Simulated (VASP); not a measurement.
# ScCl (P1) in VASP: notebook

Runs on ScCl. Level: PBE. Tasks: single point.

Everything below comes from runs of VASP 6.6.1. Logs are shortened: lines on timing, memory, paths and dates and some standing lists are left out, and cuts for length are marked.

**1. The structure**

The typed cell holds 8 atoms: a = 5.872 Å, b = 3.452 Å, c = 9.081 Å, α = 78.75°, β = 95.87°, γ = 91.15°.

The cell was built by a generator and needn't be a form met in nature.

**2. Single point, PBE**

Input file INCAR:

```
SYSTEM = ScCl
PREC = Accurate
ENCUT = 520
EDIFF = 1E-7
ISMEAR = 1
SIGMA = 0.15
LREAL = .False.
LASPH = .True.
NELM = 100
ALGO = Normal
ISIF = 2
LWAVE = .False.
LCHARG = .True.
GGA = PE
LELF = .True.
LVHAR = .True.
NBANDS = 46
```

Input file KPOINTS:

```
Automatic mesh
0
Gamma
  3 4 2
  0 0 0
```

Input file POSCAR:

```
ScCl
1.0
    5.1148630000      2.8845420000      0.0285370000
   -1.7554970000      2.9720840000      0.0051180000
   -1.7002080000      1.0377660000      8.8593780000
Cl Sc
4 4
Direct
    0.1986190160      0.3374797135      0.1702600101
    0.6924814329      0.8808974659      0.1754913521
    0.2970516839      0.0329602548      0.8227599438
    0.7584994277      0.6345205693      0.8313204635
    0.1137815539      0.6973750996      0.6439842447
    0.6269811418      0.2707261720      0.6403896823
    0.4164939169      0.8357217662      0.3741214439
    0.8952904230      0.2911222065      0.3510362842
```

Potentials or basis: VASP PAW PBE potentials, release 64 (Cl, Sc_sv).

The run is started by

```
> cat potpaw_PBE.64/Cl/POTCAR potpaw_PBE.64/Sc_sv/POTCAR > POTCAR
> mpirun -np 1 vasp_std > vasp.out
```

OUTCAR:

```text
SYSTEM = ScCl
   PREC = Accurate
   ENCUT = 520
   EDIFF = 1E-7
   ISMEAR = 1
   LREAL = .False.
   LASPH = .True.
   NELM = 100
   ISIF = 2
   GGA = PE

 ion  position               nearest neighbor table
   1  0.199  0.337  0.170-   8 2.53   7 2.53   7 2.95
   2  0.692  0.881  0.175-   7 2.53   8 2.53   8 2.56
   3  0.297  0.033  0.823-   5 2.34   6 2.69   5 2.71
   4  0.758  0.635  0.831-   6 2.39   6 2.59   5 2.80
   5  0.114  0.697  0.644-   3 2.34   3 2.71   4 2.80   7 3.13   6 3.19   8 3.19   8 3.37   6 3.39

   6  0.627  0.271  0.640-   4 2.39   4 2.59   3 2.69   7 2.97   8 3.19   5 3.19   7 3.22   5 3.39

   7  0.416  0.836  0.374-   2 2.53   1 2.53   1 2.95   6 2.97   5 3.13   8 3.20   6 3.22
   8  0.895  0.291  0.351-   1 2.53   2 2.53   2 2.56   6 3.19   5 3.19   7 3.20   5 3.37

  LATTYP: Found a triclinic cell.
 ALAT       =     3.4518225931
 B/A-ratio  =     1.9560045091
 C/A-ratio  =     2.6306514350
 COS(alpha) =     0.0108359261
 COS(beta)  =     0.1950707660
 COS(gamma) =     0.4938309915

  Lattice vectors:

 A1 = (   1.7554970000,  -2.9720840000,  -0.0051180000)
 A2 = (  -3.3593660000,  -5.8566260000,  -0.0336550000)
 A3 = (   1.7002080000,  -1.0377660000,  -8.8593780000)

Analysis of symmetry for initial positions (statically):
=====================================================================
 Subroutine PRICEL returns:
 Original cell was already a primitive cell.

 Routine SETGRP: Setting up the symmetry group for a
 triclinic supercell.

 Subroutine GETGRP returns: Found  1 space group operations
 (whereof  1 operations were pure point group operations)
 out of a pool of  2 trial point group operations.

The static configuration has the point symmetry C_1 .

Analysis of symmetry for dynamics (positions and initial velocities):
=====================================================================
 Subroutine PRICEL returns:
 Original cell was already a primitive cell.

 Routine SETGRP: Setting up the symmetry group for a
 triclinic supercell.

 Subroutine GETGRP returns: Found  1 space group operations
 (whereof  1 operations were pure point group operations)
 out of a pool of  2 trial point group operations.

The dynamic configuration has the point symmetry C_1 .

 Subroutine INISYM returns: Found  1 space group operations
 (whereof  1 operations are pure point group operations),
 and found     1 'primitive' translations

----------------------------------------------------------------------------------------

                                     Primitive cell

  volume of cell :     179.5806

  direct lattice vectors                    reciprocal lattice vectors
     5.114863000  2.884542000  0.028537000     0.146594348  0.086556721  0.017993956
    -1.755497000  2.972084000  0.005118000    -0.142140243  0.252605337 -0.056867785
    -1.700208000  1.037766000  8.859378000    -0.000390083 -0.000424737  0.112849633

  length of vectors
     5.872241516  3.451822593  9.080542058     0.171189227  0.295376454  0.112851106

  position of ions in fractional coordinates (direct lattice)
     0.198619016  0.337479714  0.170260010
     0.692481433  0.880897466  0.175491352
     0.297051684  0.032960255  0.822759944
     0.758499428  0.634520569  0.831320463
     0.113781554  0.697375100  0.643984245
     0.626981142  0.270726172  0.640389682
     0.416493917  0.835721766  0.374121444
     0.895290423  0.291122206  0.351036284

  ion indices of the primitive-cell ions
   primitive index   ion index
                 1           1
                 2           2
                 3           3
                 4           4
                 5           5
                 6           6
                 7           7
                 8           8

----------------------------------------------------------------------------------------

 KPOINTS: Automatic mesh

Automatic generation of k-mesh.
 Grid dimensions read from file:
 generate k-points for:    3    4    2

 Generating k-lattice:

  Cartesian coordinates                     Fractional coordinates (reciprocal lattice)
     0.048864783  0.028852240  0.005997985     0.333333333 -0.000000000 -0.000000000
    -0.035535061  0.063151334 -0.014216946     0.000000000  0.250000000  0.000000000
    -0.000195041 -0.000212368  0.056424816    -0.000000000  0.000000000  0.500000000

  Length of vectors
     0.057063076  0.073844114  0.056425553

  Shift w.r.t. Gamma in fractional coordinates (k-lattice)
     0.000000000  0.000000000  0.000000000

 Subroutine IBZKPT returns following result:
 ===========================================

 Found     14 irreducible k-points:

 Following reciprocal coordinates:
            Coordinates               Weight
  0.000000  0.000000  0.000000      1.000000
  0.333333  0.000000  0.000000      2.000000
  0.000000  0.250000 -0.000000      2.000000
  0.333333  0.250000  0.000000      2.000000
 -0.333333  0.250000 -0.000000      2.000000
  0.000000  0.500000 -0.000000      1.000000
  0.333333  0.500000  0.000000      2.000000
 -0.000000 -0.000000  0.500000      1.000000
  0.333333  0.000000  0.500000      2.000000
 -0.000000  0.250000  0.500000      2.000000
  0.333333  0.250000  0.500000      2.000000
 -0.333333  0.250000  0.500000      2.000000
  0.000000  0.500000  0.500000      1.000000
  0.333333  0.500000  0.500000      2.000000
   k-points           NKPTS =     14   k-points in BZ     NKDIM =     14   number of bands    NBANDS=     46
   number of dos      NEDOS =    301   number of ions     NIONS =      8
   total plane-waves  NPLWV =  94080
   dimension x,y,z NGX =    48 NGY =   28 NGZ =   70
   dimension x,y,z NGXF=    96 NGYF=   56 NGZF=  140
   ions per type =               4   4
   NGX,Y,Z   is equivalent  to a cutoff of  13.59, 13.49, 12.82 a.u.
   NGXF,Y,Z  is equivalent  to a cutoff of  27.18, 26.97, 25.63 a.u.
 SYSTEM =  ScCl
   PREC   = accura    normal or accurate (medium, high low for compatibility)
   ISTART =      0    job   : 0-new  1-cont  2-samecut
   ICHARG =      2    charge: 1-file 2-atom 10-const
   ISPIN  =      1    spin polarized calculation?
   LNONCOLLINEAR =      F non collinear calculations
   LSORBIT =      F    spin-orbit coupling
   LASPH  =      T    aspherical Exc in radial PAW
   ENCUT  =  520.0 eV  38.22 Ry    6.18 a.u.  10.92  6.42 16.88*2*pi/ulx,y,z
   NELM   =    100;   NELMIN=  2; NELMDL= -5     # of ELM steps
   EDIFF  = 0.1E-06   stopping-criterion for ELM
   LREAL  =      F    real-space projection
   EDIFFG = 0.1E-05   stopping-criterion for IOM
   NSW    =      0    number of steps for IOM
   IBRION =     -1    ionic relax: 0-MD 1-quasi-New 2-CG
   NFREE  =      0    steps in history (QN), initial steepest desc. (CG)
   ISIF   =      2    stress and relaxation
   ISYM   =      2    0-nonsym 1-usesym 2-fastsym
   POTIM  = 0.5000    time-step for ionic-motion
   TEBEG  =    0.0;   TEEND  =   0.0 temperature during run
   PSTRESS=    0.0 pullay stress
   NELECT =      72.0000    total number of electrons
   NUPDOWN=      -1.0000    fix difference up-down
   EMIN   =  10.00;   EMAX   =-10.00  energy-range for DOS
   EFERMI =   0.00;   METHOD = LEGACY
   ISMEAR =     1;   SIGMA  =   0.15  broadening in eV -4-tet -1-fermi 0-gaus
   EFERMI_NEDOS =   21; number of points for ismear=-14 and -15
   IALGO  =     38    algorithm
   IMIX   =      4    mixing-type and parameters
     AMIX     =   0.40;   BMIX     =  1.00
     AMIX_MAG =   1.60;   BMIX_MAG =  1.00
  volume/ion in A,a.u.               =      22.45       151.48
  Fermi-wavevector in a.u.,A,eV,Ry     =   1.207163  2.281207 19.826981  1.457242
  Thomas-Fermi vector in A             =   2.342809
   LORBIT       =      0    0 simple, 1 ext, 2 COOP (PROOUT), +10 PAW based schemes
   GGA     = PE    functional components
   LHFCALC =     F    Hartree Fock is set to
   AEXX    =    0.0000 exact exchange contribution
   IVDW    =     0    specifies the selected vdW correction
   LEPSILON=     F    determine dielectric tensor
   LRPA    =     F    only Hartree local field effects (RPA)
 non-spin polarized calculation
 Methfessel and Paxton  Order N= 1 SIGMA  =   0.15
  energy-cutoff  :      520.00
  volume of cell :      179.58
 maximum number of plane-waves:      4874
 NGX is ok and might be reduce to    48
   NGX = 21   NGY = 13   NGZ = 33

 number of electron      71.9999994 magnetization

 Free energy of the ion-electron system (eV)
  ---------------------------------------------------
  ext. energy  EPLUGINS =         0.00000000
  ---------------------------------------------------
  free energy    TOTEN  =       -42.68512496 eV

  energy without entropy =      -42.64620000  energy(sigma->0) =      -42.67214998

 E-fermi :   4.1220     XC(G=0):  -9.4946

 val. band max:        4.1179281253   @ k =   0.3333   0.5000   0.0000
 cond. band min:       4.1225052970   @ k =   0.0000   0.5000  -0.0000
 fundamental gap:      0.0045771717
 Fermi energy:         4.1220223920

 k-point     1 :       0.0000    0.0000    0.0000
  band No.  band energies     occupation
      1     -45.5969      2.00000
      2     -45.5645      2.00000
      3     -45.3695      2.00000
      4     -45.3246      2.00000
      5     -24.3495      2.00000
      6     -24.3121      2.00000
[... 38 lines left out ...]
     45       6.2924     -0.00000
     46       6.6679     -0.00000

 k-point     2 :       0.3333    0.0000    0.0000
  band No.  band energies     occupation
      1     -45.5959      2.00000
      2     -45.5644      2.00000
      3     -45.3706      2.00000
      4     -45.3246      2.00000
      5     -24.3181      2.00000
      6     -24.2793      2.00000
[... 38 lines left out ...]
     45       6.3707     -0.00000
     46       6.5773     -0.00000

 k-point     3 :       0.0000    0.2500   -0.0000
  band No.  band energies     occupation
      1     -45.5898      2.00000
      2     -45.5604      2.00000
      3     -45.3613      2.00000
      4     -45.3231      2.00000
      5     -24.3353      2.00000
      6     -24.3020      2.00000
[... 38 lines left out ...]
     45       6.5969     -0.00000
     46       6.7028     -0.00000

 k-point     4 :       0.3333    0.2500    0.0000
  band No.  band energies     occupation
      1     -45.5892      2.00000
      2     -45.5602      2.00000
      3     -45.3620      2.00000
      4     -45.3232      2.00000
      5     -24.3255      2.00000
      6     -24.2976      2.00000
[... 430 lines left out ...]
     45       6.7049     -0.00000
     46       6.7479     -0.00000

 k-point    13 :       0.0000    0.5000    0.5000
  band No.  band energies     occupation
      1     -45.5825      2.00000
      2     -45.5564      2.00000
      3     -45.3522      2.00000
      4     -45.3224      2.00000
      5     -24.3753      2.00000
      6     -24.3461      2.00000
[... 38 lines left out ...]
     45       6.6637     -0.00000
     46       7.0859     -0.00000

 k-point    14 :       0.3333    0.5000    0.5000
  band No.  band energies     occupation
      1     -45.5824      2.00000
      2     -45.5564      2.00000
      3     -45.3524      2.00000
      4     -45.3224      2.00000
      5     -24.3911      2.00000
      6     -24.3635      2.00000
[... 38 lines left out ...]
     45       7.2838      0.00000
     46       7.3947      0.00000

------------------------ aborting loop because EDIFF is reached ----------------------------------------

  FORCE on cell =-STRESS in cart. coord.  units (eV):
  Direction    XX          YY          ZZ          XY          YZ          ZX
  --------------------------------------------------------------------------------------
  -------------------------------------------------------------------------------------
  Total        4.3997223      5.0217334      5.0535932      0.6719511      1.9428835      0.2032181
  in kB       39.2533181     44.8027597     45.0870052      5.9949944     17.3339628      1.8130656
  external PRESSURE =      43.0476943 kB  Pullay stress =       0.0000000 kB

 VOLUME and BASIS-vectors are now :
 -----------------------------------------------------------------------------
  energy-cutoff  :      520.00
  volume of cell :      179.58
      direct lattice vectors                 reciprocal lattice vectors
     5.114863000  2.884542000  0.028537000     0.146594348  0.086556721  0.017993956
    -1.755497000  2.972084000  0.005118000    -0.142140243  0.252605337 -0.056867785
    -1.700208000  1.037766000  8.859378000    -0.000390083 -0.000424737  0.112849633

 POSITION                                       TOTAL-FORCE (eV/Angst)
 -----------------------------------------------------------------------------------
      0.13399      1.75263      1.51579        -0.115909      0.356870      0.253057
      1.69716      4.79771      1.57901         0.157758     -0.036745     -0.233199
      0.06265      1.80865      7.29779        -0.693985      1.087366      0.578896
      1.35230      4.93649      7.38987         0.775424      0.720537      0.356530
     -1.73717      3.06917      5.71212         0.017110     -0.729622     -0.332460
      1.64287      3.27775      5.69273         0.043419     -1.278191     -0.111002
      0.02712      4.07348      3.33065        -0.266710     -0.532572     -0.697705
      3.47139      3.81204      3.13700         0.082893      0.412356      0.185884
 -----------------------------------------------------------------------------------
    total drift:                                0.000209      0.000111     -0.000592

  FREE ENERGIE OF THE ION-ELECTRON SYSTEM (eV)
  ---------------------------------------------------
  free  energy   TOTEN  =       -42.6851249636 eV

  energy  without entropy=      -42.6462000007  energy(sigma->0) =      -42.67214998
```

Wall time 2.2 min (1 thread of Intel Xeon Platinum 8488C (Sapphire Rapids), shared host); peak memory 0.32 GiB.

What came out:

```
Free energy            : -42.6851 eV
Pressure               : 4.3 GPa
Largest force          : 1.414 eV/Å
Band gap on the k mesh : none (metal or under the smearing width)
```

Forces on the atoms (eV/Å):
```
Cl  -0.116  0.357  0.253
Cl   0.158 -0.037 -0.233
Cl  -0.694  1.087  0.579
Cl   0.775  0.721  0.357
Sc   0.017 -0.730 -0.332
Sc   0.043 -1.278 -0.111
Sc  -0.267 -0.533 -0.698
Sc   0.083  0.412  0.186
```

Stress tensor (GPa, compression positive):
```
3.93 0.60 0.18
0.60 4.48 1.73
0.18 1.73 4.51
```

Levels at points of the mesh, in eV from the Fermi level:
```csv
k point,band 32,band 33,band 34,band 35,band 36,band 37,band 38,band 39,band 40,band 41
"(0.00, 0.00, 0.00)",-3.29,-2.24,-0.57,-0.30,0.00,0.14,0.96,1.36,1.38,1.62
"(0.00, 0.50, 0.00)",-4.09,-0.92,-0.82,-0.15,0.00,0.02,0.14,1.66,1.75,1.90
"(0.00, 0.00, 0.50)",-3.29,-1.80,-0.62,-0.28,-0.19,0.03,1.04,1.37,1.38,1.63
"(0.00, 0.50, 0.50)",-4.11,-0.89,-0.82,-0.14,-0.01,0.04,0.15,1.57,1.79,1.96
```

Caveat: the k mesh is coarse (spacing up to 0.46 Å⁻¹), so the values aren't converged; forces of over 1 eV/Å show positions far from the minimum, so gaps and moduli don't describe the material at rest.

(Continued in part 2 of 2.)
